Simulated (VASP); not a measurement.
Input:

```yaml
crystal:
  lattice:
    - [0.00000, 2.83974, 2.83974]
    - [2.83974, 0.00000, 2.83974]
    - [2.83974, 2.83974, 0.00000]
  atoms:
    - { symbol: Ga, position: [0.00000, 0.00000, 0.00000] }
    - { symbol: As, position: [0.25000, 0.25000, 0.25000] }
```

Level of theory: vdW-DF-cx, VASP's PBE PAW potentials (set 64) (plane waves; VASP). Run with 520 eV cut-off, 9×9×9 Γ-centred mesh, tetrahedra with Blöchl corrections, potentials Ga_d As.

Question: Tabulate the total density of states (states/eV per cell) against energy (eV; zero at the valence-band maximum or, without a gap, the Fermi level).

Answer: 
```
E (eV) | DOS (states/eV)
    -9.96 |  0.00
    -9.72 |  0.00
    -9.48 |  0.00
    -9.24 |  0.00
    -9.00 |  0.00
    -8.76 |  0.00
    -8.52 |  0.00
    -8.28 |  0.00
    -8.04 |  0.00
    -7.80 |  0.00
    -7.68 |  0.00
    -7.44 |  0.00
    -7.20 |  0.00
    -6.96 |  0.00
    -6.72 | ## 0.15
    -6.48 | ############################## 2.38
    -6.24 | ################## 1.45
    -6.00 | ########## 0.80
    -5.76 | ######## 0.63
    -5.52 | ###### 0.49
    -5.28 | ##### 0.37
    -5.04 | #### 0.32
    -4.80 | #### 0.28
    -4.56 | ### 0.23
    -4.32 | ## 0.19
    -4.08 | ## 0.16
    -3.84 | ### 0.25
    -3.60 | ##################### 1.67
    -3.36 | ############### 1.16
    -3.12 | ############# 1.06
    -3.00 | ############## 1.14
    -2.76 | ################## 1.43
    -2.52 | ##################### 1.63
    -2.28 | #################### 1.61
    -2.04 | #################### 1.55
    -1.80 | ################## 1.46
    -1.56 | ################## 1.43
    -1.32 | ################# 1.36
    -1.08 | ############# 1.01
    -0.84 | ######## 0.65
    -0.60 | ##### 0.41
    -0.36 | ### 0.24
    -0.12 | # 0.06
     0.12 |  0.00
     0.36 |  0.00
     0.60 |  0.00
     0.84 |  0.00
     1.08 |  0.03
     1.32 | # 0.11
     1.56 | ##### 0.38
     1.68 | ####### 0.54
     1.92 | ########### 0.90
     2.16 | #################### 1.58
     2.40 | ######################### 1.97
     2.64 | ##################### 1.64
     2.88 | ################# 1.31
     3.12 | ####### 0.58
     3.36 | ########### 0.88
     3.60 | ######### 0.71
     3.84 | ########## 0.77
```
Within 2 eV below the valence-band maximum the largest weight inside VASP's projection spheres is As p, then Ga p.

The compound is GaAs in the zinc blende structure. It was relaxed first.
